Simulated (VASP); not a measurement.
# CsBeCl3: structure and properties in VASP, part 2 of 4

Wanted: the relaxed cell of CsBeCl3 and its properties. The cell is invented: it takes the structure of a Materials Project entry for RbSrCl3 (space group 221 there), with some of its atoms replaced by other elements, volume scaled by an estimate. It may not be a known or stable phase. The atoms of the start are displaced at random from the sites of a Pm-3m cell.

VASP 6.6.1; r2SCAN; plane waves and PAW (Cs_sv, Cl, Be); invented cell.

So far, gap on the k-mesh (eV): step 3 (full relaxation (r2SCAN)) 6.10.

## Step 4: Single point with fields (r2SCAN)

The relaxed cell gets a fresh self-consistent run, on a basis set for its own volume, to fix the density and to check the remaining stress.

INCAR

```
SYSTEM = CsBeCl3
PREC = Accurate
ENCUT = 400
EDIFF = 1E-06
NELM = 100
ISMEAR = -1
SIGMA = 0.05
LREAL = .FALSE.
ALGO = Normal
METAGGA = R2SCAN
LASPH = .TRUE.
NBANDS = 22
LORBIT = 11
LWAVE = .FALSE.
LCHARG = .TRUE.
ISIF = 2
LELF = .TRUE.
LVHAR = .TRUE.
```

POSCAR

```
CsBeCl3
1.0
    5.3360101313      0.2757946961     -0.2644201846
    0.2549770736      5.3272805574     -0.2478544734
   -0.2743385505     -0.2809754694      5.3509273583
Cs Cl Be
1 3 1
Direct
    0.5075099571      0.5082876130      0.4902755344
    0.4341686504      0.9718099076      0.0275634845
    0.9695131900      0.4341354151      0.0281716886
    0.9718849815      0.9718791532      0.5655207380
    0.1121792209      0.1129429110      0.8868415544
```

KPOINTS

```
Automatic mesh
0
Gamma
4 4 4
0 0 0
```

PAW data sets: Cs_sv, Cl and Be (PBE family, release 64).

Command:

```console
$ mpirun -np 2 vasp_std
```

The log of the run:

```text
[banner, memory and clock lines left out]
running    2 mpi-ranks, on    1 nodes
 distrk:  each k-point on    2 cores,    1 groups
 distr:  one band on    1 cores,    2 groups

 POSCAR found type information on POSCAR CsClBe
 POSCAR found :  3 types and       5 ions
 [... a notice as in an earlier step ...]

 LDA part: xc-table for (None), standard interpolation
 POSCAR, INCAR and KPOINTS ok, starting setup
 FFT: planning ... GRIDC
 FFT: planning ... GRID_SOFT
 FFT: planning ... GRID
 WAVECAR not read
 entering main loop
       N       E                     dE             d eps       ncg     rms          rms(c)
DAV:   1     0.151992755270E+03    0.15199E+03   -0.11770E+04  1584   0.101E+03
DAV:   2    -0.483846470985E+02   -0.20038E+03   -0.19124E+03  2274   0.214E+02
DAV:   3    -0.646740304236E+02   -0.16289E+02   -0.16235E+02  1998   0.712E+01
DAV:   4    -0.648963282322E+02   -0.22230E+00   -0.22215E+00  1982   0.103E+01
DAV:   5    -0.649007325149E+02   -0.44043E-02   -0.44038E-02  2000   0.143E+00    0.693E+00
DAV:   6    -0.571651424376E+02    0.77356E+01   -0.14388E+00  1824   0.840E+00    0.530E+00
DAV:   7    -0.571502901598E+02    0.14852E-01   -0.84797E-01  2004   0.451E+00    0.190E+00
DAV:   8    -0.571548533152E+02   -0.45632E-02   -0.87847E-02  1896   0.168E+00    0.109E+00
DAV:   9    -0.571612894174E+02   -0.64361E-02   -0.11514E-02  1986   0.711E-01    0.242E-01
DAV:  10    -0.571614440376E+02   -0.15462E-03   -0.28772E-04  1908   0.112E-01    0.900E-02
DAV:  11    -0.571618723449E+02   -0.42831E-03   -0.50501E-04  1902   0.168E-01    0.152E-02
DAV:  12    -0.571618711553E+02    0.11896E-05   -0.14536E-05  1986   0.269E-02    0.216E-02
DAV:  13    -0.571618708873E+02    0.26798E-06   -0.16338E-06  1406   0.875E-03
   1 F= -.57161871E+02 E0= -.57161871E+02  d E =-.709051E-10
```

The job ended after 66 s (2 MPI ranks of Intel Xeon 6975P-C (Granite Rapids), shared host; peak memory 0.39 GiB; 2.2 min of CPU time).

From OUTCAR (step 4):

```text
  LATTYP: Found a triclinic cell.
 ALAT       =     5.3496714731
 B/A-ratio  =     1.3413663641
 C/A-ratio  =     0.9980304577
 COS(alpha) =     0.0000599593
 COS(beta)  =     0.1013679362
 COS(gamma) =     0.6684996194

The static configuration has the point symmetry C_1 .

 Found     36 irreducible k-points:

   k-points           NKPTS =     36   k-points in BZ     NKDIM =     36   number of bands    NBANDS=     22

   ENCUT  =  400.0 eV  29.40 Ry    5.42 a.u.   8.72  8.71  8.75*2*pi/ulx,y,z

   NELECT =      32.0000    total number of electrons

 E-fermi :  -0.4080

 k-point     1 :       0.0000    0.0000    0.0000
  band No.  band energies     occupation
    ...
     12      -2.3585      2.00000
     13      -2.2787      2.00000
     14      -1.8641      2.00000
     15      -1.8578      2.00000
     16      -1.7108      2.00000
     17       4.6313      0.00000
     18       4.6624      0.00000
     19       5.5996      0.00000
     20       5.6177      0.00000
     21       6.8381      0.00000
    ...

 k-point     2 :       0.2500    0.0000   -0.0000
  band No.  band energies     occupation
    ...
     12      -2.4065      2.00000
     13      -2.2193      2.00000
     14      -2.0331      2.00000
     15      -1.9724      2.00000
     16      -1.7966      2.00000
     17       4.9883      0.00000
     18       5.3125      0.00000
     19       6.0455      0.00000
     20       6.0942      0.00000
     21       6.9234      0.00000
    ...

  Total       -0.0152523     -0.0261208     -0.0239108      0.0029510     -0.0043036      0.0093724
  in kB       -0.1618216     -0.2771335     -0.2536861      0.0313096     -0.0456601      0.0994382
  external PRESSURE =      -0.2308804 kB  Pullay stress =       0.0000000 kB

 POSITION                                       TOTAL-FORCE (eV/Angst)
 -----------------------------------------------------------------------------------
      2.70318      2.71000      2.36325         0.000461      0.000468      0.002724
      2.55696      5.28910     -0.20818        -0.002637     -0.000486      0.002175
      5.27630      2.57223     -0.21322         0.007155     -0.004066     -0.001437
      5.27865      5.28662      2.52819        -0.005866     -0.000264     -0.006474
      0.38409      0.38344      4.68777         0.000887      0.004349      0.003012
 -----------------------------------------------------------------------------------
    total drift:                               -0.002462     -0.004039      0.005273

  FREE ENERGIE OF THE ION-ELECTRON SYSTEM (eV)
  ---------------------------------------------------
  free  energy   TOTEN  =       -57.1618708873 eV

  energy  without entropy=      -57.1618708873  energy(sigma->0) =      -57.16187089

 total charge
# of ion       s       p       d       tot
------------------------------------------
    1        1.858   4.724   0.018   6.601
    2        1.600   3.613   0.000   5.214
    3        1.600   3.613   0.000   5.214
    4        1.600   3.614   0.000   5.214
    5        0.402   0.648   0.000   1.050
--------------------------------------------------
tot          7.061  16.213   0.018  23.292

[... 3 parts as in an earlier step ...]

[... 7 further parts left out ...]
```

This step gave:

| Item | Value |
| --- | --- |
| SCF cycles | 13 |
| irreducible k-points | 36 |
| free energy (TOTEN) | -57.1619 eV |
| Fermi energy | -0.408 eV |
| pressure | -0.02309 GPa |
| valence top at k | 0.5, 0.5, 0.5 |
| gap on the k-mesh | 6.076 eV |

Valence electrons inside each PAW sphere by angular momentum. Sphere charges, by row:

```csv
atom,s (e),p (e),d (e),tot (e)
Cs1,1.858,4.724,0.018,6.601
Cl2,1.6,3.613,0,5.214
Cl3,1.6,3.613,0,5.214
Cl4,1.6,3.614,0,5.214
Be5,0.402,0.648,0,1.05
```

Valence density in the ac plane at fractional y = 0.972, with atoms of Cl within 0.2 Å of it. It is the smooth field of the valence electrons, not physical close to the nuclei.

Ten even steps from '0' (0.0 e/Å³) to '9' (1.6 e/Å³), each cell a mean:
```
001269996200000
001135652100000
111111210000001
431000000000023
963100000000259
794100000001497
694100000001594
962000000001489
521000000000246
100000000000011
000000000000000
000002332000000
000026885200000
000159788300000
000269369300000
```
Columns run along a (5.3 Å), rows up along c (5.4 Å). Atoms in or near the plane, at fractional coordinates: Cl at (0.43, 0.03), Cl at (0.97, 0.57).

ELF in the ac plane at fractional y = 0.972, with atoms of Cl within 0.2 Å of it. It is the smooth field of the valence electrons, not physical close to the nuclei.

Values, 15 rows by 15 columns, each cell a mean:
```
0.07 0.12 0.44 0.78 0.86 0.81 0.72 0.82 0.89 0.83 0.51 0.09 0.01 0.03 0.08
0.34 0.19 0.23 0.55 0.78 0.83 0.85 0.87 0.84 0.69 0.24 0.03 0.05 0.20 0.36
0.73 0.55 0.28 0.24 0.46 0.67 0.75 0.76 0.66 0.35 0.04 0.05 0.26 0.53 0.70
0.86 0.81 0.56 0.21 0.14 0.28 0.43 0.44 0.27 0.06 0.03 0.25 0.59 0.76 0.83
0.84 0.85 0.75 0.41 0.09 0.05 0.08 0.08 0.03 0.01 0.16 0.57 0.79 0.85 0.83
0.57 0.81 0.81 0.60 0.20 0.02 0.01 0.01 0.01 0.04 0.40 0.76 0.87 0.83 0.56
0.56 0.84 0.84 0.66 0.27 0.03 0.01 0.00 0.01 0.07 0.50 0.80 0.89 0.81 0.47
0.83 0.88 0.82 0.60 0.18 0.01 0.00 0.00 0.01 0.05 0.41 0.76 0.87 0.86 0.78
0.88 0.84 0.69 0.34 0.05 0.01 0.02 0.02 0.01 0.02 0.18 0.58 0.79 0.86 0.87
0.76 0.63 0.32 0.06 0.02 0.09 0.22 0.23 0.12 0.03 0.03 0.23 0.56 0.72 0.77
0.33 0.14 0.03 0.04 0.21 0.53 0.68 0.69 0.56 0.25 0.03 0.02 0.14 0.32 0.41
0.03 0.02 0.05 0.26 0.60 0.79 0.86 0.86 0.81 0.63 0.22 0.03 0.02 0.04 0.06
0.01 0.05 0.24 0.57 0.78 0.86 0.87 0.88 0.87 0.79 0.49 0.11 0.01 0.00 0.01
0.03 0.14 0.47 0.73 0.84 0.80 0.63 0.72 0.86 0.84 0.62 0.20 0.02 0.00 0.01
0.04 0.18 0.57 0.81 0.86 0.71 0.36 0.58 0.86 0.85 0.64 0.19 0.02 0.01 0.02
```
Columns run along a (5.3 Å), rows up along c (5.4 Å). Atoms in or near the plane, at fractional coordinates: Cl at (0.43, 0.03), Cl at (0.97, 0.57).

Electrostatic potential energy in the ac plane at fractional y = 0.972, with atoms of Cl within 0.2 Å of it. With pseudopotentials it is smooth inside the atoms' cores, unlike the true potential.

Ten even steps from '0' (-87 eV) to '9' (6 eV), each cell a mean:
```
988983127999999
988898789999999
988999999999999
889999999999999
479999999999975
048999999999830
048999999999720
279999999999841
899999999999987
999999999999999
999999999999999
999999999999999
999997557999999
999983004999999
999971004999999
```
Columns run along a (5.3 Å; values clipped at the 3rd and 97th percentile), rows up along c (5.4 Å). Atoms in or near the plane, at fractional coordinates: Cl at (0.43, 0.03), Cl at (0.97, 0.57).

In this run the pressure is -0.02 GPa, small enough to go on.

## Step 5: Bands along the symmetry lines (r2SCAN)

Levels along the symmetry lines show where the bands peak and cross; KPOINTS_OPT computes them in the converged potential.

INCAR: that of step 4 with these lines changed.

```diff
@@ -11,8 +11,6 @@
 LASPH = .TRUE.
-NBANDS = 22
+NBANDS = 31
 LORBIT = 11
 LWAVE = .FALSE.
-LCHARG = .TRUE.
-ISIF = 2
-LELF = .TRUE.
-LVHAR = .TRUE.
+LCHARG = .FALSE.
+KPAR = 2
```

POSCAR is that of step 4.

KPOINTS is that of step 4.

KPOINTS_OPT

```
Line mode
16
Line-mode
Reciprocal
  0.00000000   0.00000000  -0.50000000 X
  0.00000000   0.00000000   0.00000000 GAMMA

  0.00000000   0.00000000   0.00000000 GAMMA
  0.00000000   0.50000000   0.00000000 Y

  0.00000000   0.50000000  -0.50000000 L
  0.00000000   0.00000000   0.00000000 GAMMA

  0.00000000   0.00000000   0.00000000 GAMMA
  0.50000000   0.00000000   0.00000000 Z

  0.50000000   0.00000000  -0.50000000 N
  0.00000000   0.00000000   0.00000000 GAMMA

  0.00000000   0.00000000   0.00000000 GAMMA
  0.50000000   0.50000000   0.00000000 M

  0.50000000   0.50000000  -0.50000000 R
  0.00000000   0.00000000   0.00000000 GAMMA
```

Command:

```console
$ mpirun -np 2 vasp_std
```

The log of the run:

```text
[... set-up lines as in an earlier step ...]
 entering main loop
       N       E                     dE             d eps       ncg     rms          rms(c)
DAV:   1     0.131948356018E+03    0.13195E+03   -0.11257E+04  2232   0.716E+02
DAV:   2    -0.499114838765E+02   -0.18186E+03   -0.17171E+03  3059   0.165E+02
DAV:   3    -0.647305026356E+02   -0.14819E+02   -0.14750E+02  2888   0.517E+01
DAV:   4    -0.648982568628E+02   -0.16775E+00   -0.16767E+00  2823   0.669E+00
DAV:   5    -0.649008131591E+02   -0.25563E-02   -0.25562E-02  2927   0.840E-01    0.692E+00
DAV:   6    -0.571650326035E+02    0.77358E+01   -0.11964E+00  2443   0.597E+00    0.527E+00
DAV:   7    -0.571504752433E+02    0.14557E-01   -0.60830E-01  2975   0.318E+00    0.188E+00
DAV:   8    -0.571554550572E+02   -0.49798E-02   -0.61409E-02  2533   0.109E+00    0.101E+00
DAV:   9    -0.571614412184E+02   -0.59862E-02   -0.83170E-03  2730   0.481E-01    0.278E-01
DAV:  10    -0.571614570590E+02   -0.15841E-04   -0.22608E-04  2600   0.805E-02    0.783E-02
DAV:  11    -0.571618732370E+02   -0.41618E-03   -0.43595E-04  2512   0.116E-01    0.204E-02
DAV:  12    -0.571618711065E+02    0.21304E-05   -0.94531E-06  3012   0.161E-02    0.209E-02
DAV:  13    -0.571618709843E+02    0.12222E-06   -0.18444E-06  2588   0.676E-03
   1 F= -.57161871E+02 E0= -.57161871E+02  d E =-.111460E-09
 Start KPOINTS_OPT (optional k-point list driver)
k-point batch [1-36\112]
       N       E                     dE             ncg
DAV:   1    -0.963290036118E+03   -0.11974E+05     2232
DAV:   2    -0.756798579275E+04   -0.66047E+04     2945
DAV:   3    -0.811998285649E+04   -0.55200E+03     2825
DAV:   4    -0.812654934884E+04   -0.65665E+01     2811
DAV:   5    -0.812664578111E+04   -0.96432E-01     2862
DAV:   6    -0.812664798985E+04   -0.22087E-02     2856
DAV:   7    -0.812664804876E+04   -0.58910E-04     2894
DAV:   8    -0.812664805021E+04   -0.14477E-05     2248
DAV:   9    -0.812664805043E+04   -0.22225E-06     1809
[...]
k-point batch [109-112\112]
       N       E                     dE             ncg
DAV:   1     0.136693909334E+05   -0.20650E+03      248
DAV:   2     0.129296773307E+05   -0.73971E+03      316
DAV:   3     0.128648712733E+05   -0.64806E+02      312
DAV:   4     0.128640828168E+05   -0.78846E+00      320
DAV:   5     0.128640718316E+05   -0.10985E-01      328
DAV:   6     0.128640715830E+05   -0.24861E-03      320
DAV:   7     0.128640715764E+05   -0.65834E-05      321
DAV:   8     0.128640715762E+05   -0.15950E-06      248
```

Elapsed: 3.5 min, on 2 MPI ranks; peak memory 0.59 GiB; 6.9 min of CPU time.

Parts of OUTCAR (step 5):

```text
   k-points           NKPTS =     36   k-points in BZ     NKDIM =     36   number of bands    NBANDS=     31

   NELECT =      32.0000    total number of electrons

 E-fermi :  -0.4315

 k-point     1 :       0.0000    0.0000    0.0000
  band No.  band energies     occupation
    ...
     12      -2.3584      2.00000
     13      -2.2786      2.00000
     14      -1.8640      2.00000
     15      -1.8577      2.00000
     16      -1.7107      2.00000
     17       4.6314      0.00000
     18       4.6625      0.00000
     19       5.5997      0.00000
     20       5.6178      0.00000
     21       6.8382      0.00000
    ...

  Total       -0.0162960     -0.0271188     -0.0249344      0.0032262     -0.0045597      0.0090972
  in kB       -0.1728947     -0.2877215     -0.2645455      0.0342285     -0.0483766      0.0965180
  external PRESSURE =      -0.2417206 kB  Pullay stress =       0.0000000 kB

 POSITION                                       TOTAL-FORCE (eV/Angst)
 -----------------------------------------------------------------------------------
      2.70318      2.71000      2.36325         0.000049      0.000036      0.003146
      2.55696      5.28910     -0.20818        -0.002044     -0.000553      0.002240
      5.27630      2.57223     -0.21322         0.007081     -0.003356     -0.001350
      5.27865      5.28662      2.52819        -0.005924     -0.000382     -0.007112
      0.38409      0.38344      4.68777         0.000838      0.004255      0.003075
 -----------------------------------------------------------------------------------
    total drift:                               -0.002022     -0.003431      0.004780

  FREE ENERGIE OF THE ION-ELECTRON SYSTEM (eV)
  ---------------------------------------------------
  free  energy   TOTEN  =       -57.1618709843 eV

  energy  without entropy=      -57.1618709842  energy(sigma->0) =      -57.16187098

[... 8 parts as in an earlier step ...]

[... 8 further parts left out ...]
```

Within 0.02 Å the cell has space group Cm; at a tight tolerance a small distortion makes it P1.

Numbers from this step:

```
bands                             : 31
Fermi energy                      : -0.4315 eV
pressure                          : -0.02417 GPa
least gap on mesh and path        : 6.075 eV
least direct gap on mesh and path : 6.342 eV
valence top at k                  : 0.5, 0.5, -0.5
```

The electronic bands at the labelled points (eV, zero at the valence-band top; v1 is the highest filled band, c1 the lowest empty one):

```csv
point,v4,v3,v2,v1,c1,c2,c3,c4
X,-0.95,-0.64,-0.58,-0.43,6.86,7.55,8.07,8.44
0.53 of the way,-0.77,-0.58,-0.52,-0.34,6.39,6.68,7.43,7.48
Γ,-0.83,-0.42,-0.41,-0.27,6.08,6.11,7.04,7.06
0.53 of the way,-0.79,-0.60,-0.54,-0.36,6.48,6.84,7.56,7.60
Y,-0.95,-0.64,-0.59,-0.44,6.88,7.57,8.11,8.45
jump to L,-0.77,-0.66,-0.48,-0.19,7.34,8.19,8.57,9.16
0.53 of the way,-0.77,-0.67,-0.46,-0.29,6.65,7.17,7.74,7.89
Γ,-0.83,-0.42,-0.41,-0.27,6.08,6.11,7.04,7.06
0.53 of the way,-0.79,-0.59,-0.54,-0.36,6.47,6.83,7.54,7.60
Z,-0.95,-0.64,-0.58,-0.44,6.87,7.55,8.09,8.44
jump to N,-0.76,-0.66,-0.48,-0.19,7.33,8.18,8.57,9.16
0.53 of the way,-0.77,-0.68,-0.46,-0.29,6.65,7.17,7.73,7.90
Γ,-0.83,-0.42,-0.41,-0.27,6.08,6.11,7.04,7.06
0.47 of the way,-0.77,-0.67,-0.46,-0.29,6.65,7.18,7.75,7.89
M,-0.77,-0.66,-0.47,-0.18,7.35,8.20,8.58,9.17
jump to R,-0.70,-0.29,-0.28,0.00,6.86,8.01,8.02,8.58
0.47 of the way,-0.76,-0.48,-0.48,-0.12,7.15,7.85,8.20,8.20
Γ,-0.83,-0.42,-0.41,-0.27,6.08,6.11,7.04,7.06
```

Of the projections kept (Cs, Cl, Be), the largest for each band there; the rest of the weight can lie on other orbitals:

```csv
point,v4,v3,v2,v1,c1,c2,c3,c4
X,Cl 0.97,Cl 0.96,Cl 0.99,Cl 0.98,Be 0.60,Cl 0.50,Cs 0.68,Cl 0.40
Γ,Cl 0.93,Cl 0.95,Cl 0.95,Cl 1.00,Be 0.60,Cl 0.54,Cs 0.85,Cs 0.85
Y,Cl 0.97,Cl 0.96,Cl 0.99,Cl 0.98,Be 0.60,Cl 0.50,Cs 0.68,Cl 0.39
L,Cl 0.97,Cl 0.95,Cl 0.97,Cl 1.00,Be 0.62,Cs 0.48,Cs 0.51,Cs 0.55
Γ,Cl 0.93,Cl 0.95,Cl 0.95,Cl 1.00,Be 0.60,Cl 0.54,Cs 0.85,Cs 0.85
Z,Cl 0.97,Cl 0.96,Cl 0.99,Cl 0.98,Be 0.60,Cl 0.50,Cs 0.68,Cl 0.39
```

The path finds the gap of the mesh within 0.02 eV, so the mesh comes close to both band edges.

(Continued in part 3 of 4.)

[Lines on the potential files, build, host, timing and source positions are cut from VASP's logs without a mark.]

[Logs are printed without paths, hosts, clocks, repeated set-up lines and the standing remarks that a program may print on its own settings, such as how far it seeks lower states.]

[Hosts, paths, dates, database ids (printed as entryN), source tags and the programs' standing remarks are cut or masked in the printed files.]

[A measured line is paired with the nearest computed mode of its activity, which favours agreement.]

[In band tables of VASP the shares of atoms and orbitals are scaled to a sum of 1 inside the atoms' spheres.]
